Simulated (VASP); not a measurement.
# From one sheet to two: 1T-CdCl2 monolayer, part 8 of 9

What are the lattice, gap and band positions of 1T-CdCl2 monolayer, and what does a second sheet change?

VASP 6.6.1, plane waves and PAW; the level of theory is named at each step.

So far. Step 12 (A rigid stacking): Energy at zero smearing: -70.64750 eV.

## (13) Relaxing the bilayer

Level of this step: r2SCAN with rVV10; plane waves and PAW (Cd, Cl) (VASP).

The lowest stacking relaxes at the monolayer's lattice.

Contents of INCAR:

```
SYSTEM = CdCl2
PREC = Normal
ENCUT = 360
EDIFF = 1E-07
NELM = 120
ISMEAR = 0
SIGMA = 0.03
LREAL = .FALSE.
ALGO = Normal
METAGGA = R2SCAN
LUSE_VDW = .TRUE.
IVDW_NL = 2
BPARAM = 11.95
CPARAM = 0.0093
LASPH = .TRUE.
NBANDS = 32
LORBIT = 11
LWAVE = .FALSE.
LCHARG = .FALSE.
KPAR = 4
IBRION = 2
NSW = 70
ISIF = 2
EDIFFG = -0.004
POTIM = 0.8
MAXMIX = 40
IDIPOL = 3
LDIPOL = .TRUE.
DIPOL = 0.5 0.5 0.5
```

Contents of POSCAR:

```
CdCl2
1.0
    3.8125376227      0.0000000000      0.0000000000
   -1.9062688113      3.3017544342      0.0000000000
    0.0000000000      0.0000000000     25.9339943376
Cd Cl
2 4
Direct
    0.0000000000      0.0000000000      0.3839940100
    0.6666666700      0.3333333300      0.6160059900
    0.3333333300      0.6666666700      0.3277551400
    0.6666666700      0.3333333300      0.4402328900
    1.0000000000      0.0000000000      0.5597671100
    0.3333333300      0.6666666700      0.6722448600
```

Contents of KPOINTS:

```
Automatic mesh
0
Gamma
9 9 1
0 0 0
```

The projector-augmented-wave data sets are Cd and Cl (PBE family, release 64).

Run with:

```sh
$ mpirun -np 4 vasp_std
```

The program printed:

```text
[... set-up lines as in an earlier step ...]
 entering main loop
       N       E                     dE             d eps       ncg     rms          rms(c)
Total rVV10 correction in eV:      1.6862641    58.4703584
Total rVV10 correction in eV:      1.6862641    58.4703584
Total rVV10 correction in eV:      1.6862641    58.4703584
Total rVV10 correction in eV:      1.6862641    58.4703584
[... 5 cycles as in an earlier step ...]
Total rVV10 correction in eV:      1.7052916    58.4733383
Total rVV10 correction in eV:      1.7052916    58.4733383
Total rVV10 correction in eV:      1.7052916    58.4733383
Total rVV10 correction in eV:      1.7052916    58.4733383
[... 1 cycle as in an earlier step ...]
Total rVV10 correction in eV:      1.7061358    58.4744251
Total rVV10 correction in eV:      1.7061358    58.4744251
Total rVV10 correction in eV:      1.7061358    58.4744251
Total rVV10 correction in eV:      1.7061358    58.4744251
[... 1 cycle as in an earlier step ...]
Total rVV10 correction in eV:      1.7107455    58.4754938
Total rVV10 correction in eV:      1.7107455    58.4754938
Total rVV10 correction in eV:      1.7107455    58.4754938
Total rVV10 correction in eV:      1.7107455    58.4754938
[... 1 cycle as in an earlier step ...]
Total rVV10 correction in eV:      1.7487315    58.4826363
Total rVV10 correction in eV:      1.7487315    58.4826363
Total rVV10 correction in eV:      1.7487315    58.4826363
Total rVV10 correction in eV:      1.7487315    58.4826363
[... 1 cycle as in an earlier step ...]
Total rVV10 correction in eV:      1.7524377    58.4815439
Total rVV10 correction in eV:      1.7524377    58.4815439
Total rVV10 correction in eV:      1.7524377    58.4815439
Total rVV10 correction in eV:      1.7524377    58.4815439
[... 1 cycle as in an earlier step ...]
Total rVV10 correction in eV:      1.7471731    58.4784193
Total rVV10 correction in eV:      1.7471731    58.4784193
Total rVV10 correction in eV:      1.7471731    58.4784193
Total rVV10 correction in eV:      1.7471731    58.4784193
[... 1 cycle as in an earlier step ...]
Total rVV10 correction in eV:      1.7427002    58.4757770
Total rVV10 correction in eV:      1.7427002    58.4757770
Total rVV10 correction in eV:      1.7427002    58.4757770
Total rVV10 correction in eV:      1.7427002    58.4757770
[... 1 cycle as in an earlier step ...]
Total rVV10 correction in eV:      1.7406855    58.4743309
Total rVV10 correction in eV:      1.7406855    58.4743309
Total rVV10 correction in eV:      1.7406855    58.4743309
Total rVV10 correction in eV:      1.7406855    58.4743309
[... 1 cycle as in an earlier step ...]
Total rVV10 correction in eV:      1.7392269    58.4732767
Total rVV10 correction in eV:      1.7392269    58.4732767
Total rVV10 correction in eV:      1.7392269    58.4732767
Total rVV10 correction in eV:      1.7392269    58.4732767
[... 1 cycle as in an earlier step ...]
Total rVV10 correction in eV:      1.7378804    58.4722374
Total rVV10 correction in eV:      1.7378804    58.4722374
Total rVV10 correction in eV:      1.7378804    58.4722374
Total rVV10 correction in eV:      1.7378804    58.4722374
[... 1 cycle as in an earlier step ...]
Total rVV10 correction in eV:      1.7365830    58.4714178
Total rVV10 correction in eV:      1.7365830    58.4714178
Total rVV10 correction in eV:      1.7365830    58.4714178
Total rVV10 correction in eV:      1.7365830    58.4714178
DAV:  16    -0.706487202264E+02   -0.18119E-03   -0.20352E-03   984   0.321E-01    0.255E-02
Total rVV10 correction in eV:      1.7367112    58.4712354
Total rVV10 correction in eV:      1.7367112    58.4712354
Total rVV10 correction in eV:      1.7367112    58.4712354
Total rVV10 correction in eV:      1.7367112    58.4712354
DAV:  17    -0.706487040793E+02    0.16147E-04   -0.20458E-04   920   0.120E-01    0.445E-02
Total rVV10 correction in eV:      1.7365961    58.4711207
Total rVV10 correction in eV:      1.7365961    58.4711207
Total rVV10 correction in eV:      1.7365961    58.4711207
Total rVV10 correction in eV:      1.7365961    58.4711207
DAV:  18    -0.706487458029E+02   -0.41724E-04   -0.27037E-05   912   0.550E-02    0.235E-02
Total rVV10 correction in eV:      1.7365814    58.4710189
Total rVV10 correction in eV:      1.7365814    58.4710189
Total rVV10 correction in eV:      1.7365814    58.4710189
Total rVV10 correction in eV:      1.7365814    58.4710189
DAV:  19    -0.706487512723E+02   -0.54693E-05   -0.56107E-06   896   0.177E-02    0.202E-02
Total rVV10 correction in eV:      1.7365404    58.4708790
Total rVV10 correction in eV:      1.7365404    58.4708790
Total rVV10 correction in eV:      1.7365404    58.4708790
Total rVV10 correction in eV:      1.7365404    58.4708790
DAV:  20    -0.706487877177E+02   -0.36445E-04   -0.43969E-06   896   0.221E-02    0.273E-02
Total rVV10 correction in eV:      1.7365624    58.4707780
Total rVV10 correction in eV:      1.7365624    58.4707780
Total rVV10 correction in eV:      1.7365624    58.4707780
Total rVV10 correction in eV:      1.7365624    58.4707780
DAV:  21    -0.706487774581E+02    0.10260E-04   -0.17772E-06   872   0.114E-02    0.185E-02
Total rVV10 correction in eV:      1.7365916    58.4707238
Total rVV10 correction in eV:      1.7365916    58.4707238
Total rVV10 correction in eV:      1.7365916    58.4707238
Total rVV10 correction in eV:      1.7365916    58.4707238
DAV:  22    -0.706487704457E+02    0.70124E-05   -0.15895E-06   904   0.119E-02    0.741E-03
Total rVV10 correction in eV:      1.7366062    58.4707029
Total rVV10 correction in eV:      1.7366062    58.4707029
Total rVV10 correction in eV:      1.7366062    58.4707029
Total rVV10 correction in eV:      1.7366062    58.4707029
DAV:  23    -0.706487665668E+02    0.38789E-05   -0.54269E-07   808   0.551E-03    0.284E-03
Total rVV10 correction in eV:      1.7366071    58.4706984
Total rVV10 correction in eV:      1.7366071    58.4706984
Total rVV10 correction in eV:      1.7366071    58.4706984
Total rVV10 correction in eV:      1.7366071    58.4706984
DAV:  24    -0.706487665590E+02    0.78544E-08   -0.75710E-08   576   0.260E-03
Total rVV10 correction in eV:      1.7366155    58.4706646
Total rVV10 correction in eV:      1.7366155    58.4706646
Total rVV10 correction in eV:      1.7366155    58.4706646
Total rVV10 correction in eV:      1.7366155    58.4706646
Total rVV10 correction in eV:      1.7366239    58.4706770
Total rVV10 correction in eV:      1.7366239    58.4706770
Total rVV10 correction in eV:      1.7366239    58.4706770
Total rVV10 correction in eV:      1.7366239    58.4706770
   1 F= -.70648767E+02 E0= -.70648767E+02  d E =-.706488E+02
 curvature:   0.00 expect dE= 0.000E+00 dE for cont linesearch  0.000E+00
[...]
Total rVV10 correction in eV:      1.7364899    58.4706979
Total rVV10 correction in eV:      1.7364899    58.4706979
DAV:   5    -0.706488854863E+02    0.18628E-04   -0.11812E-05   960   0.303E-02    0.147E-02
Total rVV10 correction in eV:      1.7364727    58.4706833
Total rVV10 correction in eV:      1.7364727    58.4706833
Total rVV10 correction in eV:      1.7364727    58.4706833
Total rVV10 correction in eV:      1.7364727    58.4706833
DAV:   6    -0.706488907759E+02   -0.52896E-05   -0.16578E-06   768   0.120E-02    0.557E-03
Total rVV10 correction in eV:      1.7364881    58.4706676
Total rVV10 correction in eV:      1.7364881    58.4706676
Total rVV10 correction in eV:      1.7364881    58.4706676
Total rVV10 correction in eV:      1.7364881    58.4706676
DAV:   7    -0.706489002210E+02   -0.94451E-05   -0.70091E-07   664   0.759E-03    0.561E-03
Total rVV10 correction in eV:      1.7364782    58.4706663
Total rVV10 correction in eV:      1.7364782    58.4706663
Total rVV10 correction in eV:      1.7364782    58.4706663
Total rVV10 correction in eV:      1.7364782    58.4706663
DAV:   8    -0.706489063456E+02   -0.61246E-05   -0.25075E-07   592   0.506E-03    0.199E-03
Total rVV10 correction in eV:      1.7364820    58.4706669
Total rVV10 correction in eV:      1.7364820    58.4706669
Total rVV10 correction in eV:      1.7364820    58.4706669
Total rVV10 correction in eV:      1.7364820    58.4706669
DAV:   9    -0.706489022662E+02    0.40794E-05   -0.72841E-08   480   0.298E-03    0.273E-03
Total rVV10 correction in eV:      1.7364743    58.4706670
Total rVV10 correction in eV:      1.7364743    58.4706670
Total rVV10 correction in eV:      1.7364743    58.4706670
Total rVV10 correction in eV:      1.7364743    58.4706670
DAV:  10    -0.706489066287E+02   -0.43624E-05   -0.14613E-07   512   0.418E-03    0.321E-04
Total rVV10 correction in eV:      1.7364763    58.4706668
Total rVV10 correction in eV:      1.7364763    58.4706668
Total rVV10 correction in eV:      1.7364763    58.4706668
Total rVV10 correction in eV:      1.7364763    58.4706668
DAV:  11    -0.706489060123E+02    0.61636E-06   -0.27143E-08   480   0.156E-03    0.422E-04
Total rVV10 correction in eV:      1.7364750    58.4706667
Total rVV10 correction in eV:      1.7364750    58.4706667
Total rVV10 correction in eV:      1.7364750    58.4706667
Total rVV10 correction in eV:      1.7364750    58.4706667
DAV:  12    -0.706489075142E+02   -0.15018E-05   -0.17792E-08   480   0.126E-03    0.314E-04
Total rVV10 correction in eV:      1.7364760    58.4706662
Total rVV10 correction in eV:      1.7364760    58.4706662
Total rVV10 correction in eV:      1.7364760    58.4706662
Total rVV10 correction in eV:      1.7364760    58.4706662
DAV:  13    -0.706489074523E+02    0.61863E-07   -0.10387E-08   496   0.102E-03
Total rVV10 correction in eV:      1.7364753    58.4706654
Total rVV10 correction in eV:      1.7364753    58.4706654
Total rVV10 correction in eV:      1.7364753    58.4706654
Total rVV10 correction in eV:      1.7364753    58.4706654
Total rVV10 correction in eV:      1.7364757    58.4706660
Total rVV10 correction in eV:      1.7364757    58.4706660
Total rVV10 correction in eV:      1.7364757    58.4706660
Total rVV10 correction in eV:      1.7364757    58.4706660
   2 F= -.70648907E+02 E0= -.70648907E+02  d E =-.140893E-03
[... from here on, the cycles between the ionic steps are left out ...]
   3 F= -.70649283E+02 E0= -.70649283E+02  d E =-.516345E-03
   4 F= -.70649705E+02 E0= -.70649705E+02  d E =-.938810E-03
   5 F= -.70649644E+02 E0= -.70649644E+02  d E =-.877065E-03
   6 F= -.70649886E+02 E0= -.70649886E+02  d E =-.111973E-02
   7 F= -.70649941E+02 E0= -.70649941E+02  d E =-.543851E-04
   8 F= -.70650110E+02 E0= -.70650110E+02  d E =-.223430E-03
   9 F= -.70650451E+02 E0= -.70650451E+02  d E =-.564476E-03
  10 F= -.70650840E+02 E0= -.70650840E+02  d E =-.953710E-03
  11 F= -.70650678E+02 E0= -.70650678E+02  d E =-.791615E-03
  12 F= -.70650982E+02 E0= -.70650982E+02  d E =-.109607E-02
  13 F= -.70651264E+02 E0= -.70651264E+02  d E =-.281911E-03
  14 F= -.70651574E+02 E0= -.70651574E+02  d E =-.591454E-03
 curvature:  -1.99 expect dE=-0.213E-04 dE for cont linesearch -0.931E-05
 ZBRENT: extrapolating
 opt :   1.9295  next Energy=   -70.651583 (dE=-0.600E-03)
 bond charge predicted
       N       E                     dE             d eps       ncg     rms          rms(c)
Total rVV10 correction in eV:      1.7311508    58.4705850
Total rVV10 correction in eV:      1.7311508    58.4705850
Total rVV10 correction in eV:      1.7311508    58.4705850
Total rVV10 correction in eV:      1.7311508    58.4705850
DAV:   1    -0.706515108170E+02    0.62955E-04   -0.21128E-02   768   0.752E-01    0.384E-02
Total rVV10 correction in eV:      1.7311586    58.4705857
Total rVV10 correction in eV:      1.7311586    58.4705857
Total rVV10 correction in eV:      1.7311586    58.4705857
Total rVV10 correction in eV:      1.7311586    58.4705857
DAV:   2    -0.706515976502E+02   -0.86833E-04   -0.37412E-04   776   0.111E-01    0.698E-03
Total rVV10 correction in eV:      1.7311583    58.4705865
Total rVV10 correction in eV:      1.7311583    58.4705865
Total rVV10 correction in eV:      1.7311583    58.4705865
Total rVV10 correction in eV:      1.7311583    58.4705865
DAV:   3    -0.706516051548E+02   -0.75046E-05   -0.10908E-05   800   0.194E-02    0.496E-03
Total rVV10 correction in eV:      1.7311576    58.4705854
Total rVV10 correction in eV:      1.7311576    58.4705854
Total rVV10 correction in eV:      1.7311576    58.4705854
Total rVV10 correction in eV:      1.7311576    58.4705854
DAV:   4    -0.706516058067E+02   -0.65189E-06   -0.66354E-07   728   0.667E-03    0.884E-04
Total rVV10 correction in eV:      1.7311579    58.4705856
Total rVV10 correction in eV:      1.7311579    58.4705856
Total rVV10 correction in eV:      1.7311579    58.4705856
Total rVV10 correction in eV:      1.7311579    58.4705856
DAV:   5    -0.706516055819E+02    0.22476E-06   -0.33378E-07   632   0.585E-03    0.162E-03
Total rVV10 correction in eV:      1.7311583    58.4705849
Total rVV10 correction in eV:      1.7311583    58.4705849
Total rVV10 correction in eV:      1.7311583    58.4705849
Total rVV10 correction in eV:      1.7311583    58.4705849
DAV:   6    -0.706516070516E+02   -0.14697E-05   -0.49126E-08   552   0.217E-03    0.850E-04
Total rVV10 correction in eV:      1.7311584    58.4705852
Total rVV10 correction in eV:      1.7311584    58.4705852
Total rVV10 correction in eV:      1.7311584    58.4705852
Total rVV10 correction in eV:      1.7311584    58.4705852
DAV:   7    -0.706516055113E+02    0.15403E-05   -0.82428E-08   496   0.300E-03    0.497E-04
Total rVV10 correction in eV:      1.7311586    58.4705851
Total rVV10 correction in eV:      1.7311586    58.4705851
Total rVV10 correction in eV:      1.7311586    58.4705851
Total rVV10 correction in eV:      1.7311586    58.4705851
DAV:   8    -0.706516053896E+02    0.12169E-06   -0.42691E-08   480   0.195E-03    0.224E-04
Total rVV10 correction in eV:      1.7311586    58.4705852
Total rVV10 correction in eV:      1.7311586    58.4705852
Total rVV10 correction in eV:      1.7311586    58.4705852
Total rVV10 correction in eV:      1.7311586    58.4705852
DAV:   9    -0.706516053795E+02    0.10103E-07   -0.38938E-08   480   0.173E-03
Total rVV10 correction in eV:      1.7311585    58.4705851
Total rVV10 correction in eV:      1.7311585    58.4705851
Total rVV10 correction in eV:      1.7311585    58.4705851
Total rVV10 correction in eV:      1.7311585    58.4705851
Total rVV10 correction in eV:      1.7311585    58.4705851
Total rVV10 correction in eV:      1.7311585    58.4705851
Total rVV10 correction in eV:      1.7311585    58.4705851
Total rVV10 correction in eV:      1.7311585    58.4705851
  15 F= -.70651605E+02 E0= -.70651605E+02  d E =-.623020E-03
 curvature:  -1.91 expect dE=-0.381E-05 dE for cont linesearch -0.408E-07
 trial: gam=-0.00026 g(F)=  0.199E-05 g(S)=  0.000E+00 ort = 0.516E-05 (trialstep = 0.725E+00)
 search vector abs. value=  0.199E-05
 reached required accuracy - stopping structural energy minimisation
```

The job ended after 26 min (4 MPI ranks of Intel Xeon 6975P-C (Granite Rapids), shared host; peak memory 1.6 GiB; 1.6 h of CPU time).

Parts of OUTCAR (step 13):

```text
   NELECT =      52.0000    total number of electrons

 E-fermi :  -4.6835

 k-point     1 :       0.0000    0.0000    0.0000
  band No.  band energies     occupation
    ...
     22      -5.3351      2.00000
     23      -4.9170      2.00000
     24      -4.9170      2.00000
     25      -4.8661      2.00000
     26      -4.8661      2.00000
     27      -0.4497      0.00000
     28       0.0767      0.00000
     29       2.0636      0.00000
     30       2.0707      0.00000
     31       3.4530      0.00000
    ...

  Total       -0.0073277     -0.0073277     -0.4439666     -0.0000000      0.0000000     -0.0000000
  in kB       -0.0359625     -0.0359625     -2.1788761     -0.0000000      0.0000000     -0.0000000
  external PRESSURE =      -0.7502670 kB  Pullay stress =       0.0000000 kB

 POSITION                                       TOTAL-FORCE (eV/Angst)
 -----------------------------------------------------------------------------------
     -0.00000      0.00000     10.00330         0.000000     -0.000000      0.003242
      1.90627      1.10058     15.93069        -0.000000      0.000000     -0.003242
     -0.00000      2.20117      8.54253        -0.000000      0.000000     -0.001456
      1.90627      1.10058     11.46096         0.000000      0.000000     -0.000506
      0.00000      0.00000     14.47303         0.000000     -0.000000      0.000506
     -0.00000      2.20117     17.39146         0.000000     -0.000000      0.001456
 -----------------------------------------------------------------------------------
    total drift:                                0.000012     -0.000007      0.000008

  FREE ENERGIE OF THE ION-ELECTRON SYSTEM (eV)
  ---------------------------------------------------
  free  energy   TOTEN  =       -70.6516053795 eV

  energy  without entropy=      -70.6516053795  energy(sigma->0) =      -70.65160538

 vacuum level on the upper side and lower side of the slab         3.529         3.529

[... 9 parts as in an earlier step ...]

[... 10 further parts left out ...]
```

CONTCAR:

```
CdCl2
   1.00000000000000
     3.8125376226999999    0.0000000000000000    0.0000000000000000
    -1.9062688112999999    3.3017544341999998    0.0000000000000000
     0.0000000000000000    0.0000000000000000   25.9339943376000015
  Cd              Cl
     2     4
Direct
     0.0000000000000000    0.0000000000000000    0.3857216142129060
     0.6666666699999979    0.3333333300000021    0.6142783857870939
     0.3333333300000021    0.6666666699999979    0.3293951136388264
     0.6666666699999979    0.3333333300000021    0.4419282173034612
     0.0000000000000000    0.0000000000000000    0.5580717826965388
     0.3333333300000021    0.6666666699999979    0.6706048863611735
```

Relaxation path:

| step | energy less that of the first step (eV) | largest force (eV/Å) |
| --- | --- | --- |
| 1 | 0.0000 | 0.0202 |
| 2 | -0.0001 | 0.0197 |
| 3 | -0.0005 | 0.0258 |
| 4 | -0.0009 | 0.0520 |
| 5 | -0.0009 | 0.1006 |
| 6 | -0.0011 | 0.0722 |
| 7 | -0.0012 | 0.0712 |
| 8 | -0.0013 | 0.0683 |
| 9 | -0.0017 | 0.0620 |
| 10 | -0.0021 | 0.0479 |
| 11 | -0.0019 | 0.0775 |
| 12 | -0.0022 | 0.0475 |
| 13 | -0.0025 | 0.0373 |
| 14 | -0.0028 | 0.0062 |
| 15 | -0.0028 | 0.0032 |

The atoms that moved most (Å):

| atom | dx | dy | dz | length |
| --- | --- | --- | --- | --- |
| Cd2 | 0.000 | 0.000 | -0.045 | 0.045 |
| Cd1 | 0.000 | 0.000 | 0.045 | 0.045 |
| Cl4 | 0.000 | 0.000 | 0.044 | 0.044 |
| Cl5 | 0.000 | 0.000 | -0.044 | 0.044 |
| Cl6 | 0.000 | 0.000 | -0.043 | 0.043 |
| Cl3 | 0.000 | 0.000 | 0.043 | 0.043 |

Final coordinates:

```xyz
6
Lattice="3.8125 0.0000 0.0000 -1.9063 3.3018 0.0000 0.0000 0.0000 25.9340" Properties=species:S:1:pos:R:3
Cd    0.0000    0.0000   10.0033
Cd    1.9063    1.1006   15.9307
Cl    0.0000    2.2012    8.5425
Cl    1.9063    1.1006   11.4610
Cl    3.8125    0.0000   14.4730
Cl    0.0000    2.2012   17.3915
```

Numbers from this step:

```
electronic cycles              : 296
free energy (TOTEN)            : -70.6516 eV
Fermi energy                   : -4.684 eV
dipole moment                  : 0, 0, 0 e·Å
gap on the k-mesh              : 4.416 eV
least direct gap on the k-mesh : 4.416 eV
```

The run ended after 15 ionic steps, 0.003 eV below its first step, once the forces on the free atoms met EDIFFG = -0.004.

[end of part 8 of 9]

[Lines on the potential files, build, host, timing and source positions are cut from VASP's logs without a mark.]

[Logs are printed without paths, hosts, clocks, repeated set-up lines and the standing remarks that a program may print on its own settings, such as how far it seeks lower states.]

[Hosts, paths, dates, database ids (printed as entryN), source tags and the programs' standing remarks are cut or masked in the printed files.]

[Runs that stopped without an error message from VASP are left out.]

[In band tables of VASP the shares of atoms and orbitals are scaled to a sum of 1 inside the atoms' spheres.]
